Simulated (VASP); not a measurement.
Data:

```yaml
crystal:
  lattice:
    - [0.00000, 2.15440, 2.15440]
    - [2.15440, 0.00000, 2.15440]
    - [2.15440, 2.15440, 0.00000]
  atoms:
    - { symbol: Be, position: [0.25000, 0.25000, 0.25000] }
    - { symbol: Be, position: [0.75000, 0.75000, 0.75000] }
    - { symbol: C, position: [0.00000, 0.00000, 0.00000] }
```

Level of theory: vdW-DF2, VASP's PBE PAW potentials (set 64) (plane waves; VASP). Run with 520 eV cut-off, 9×9×9 Γ-centred mesh, Gaussian smearing of 0.050 eV, potentials Be C.

### Question
Give the stress tensor in GPa (positive for a compressed cell).

### Answer

```
6.23  0.00  0.00
0.00  6.23  0.00
0.00  0.00  6.23
```
The pressure is its mean diagonal, 6.23 GPa.

The compound is Be2C in the antifluorite structure. This cell is one point of a volume scan, at 0.97 of the reference volume.
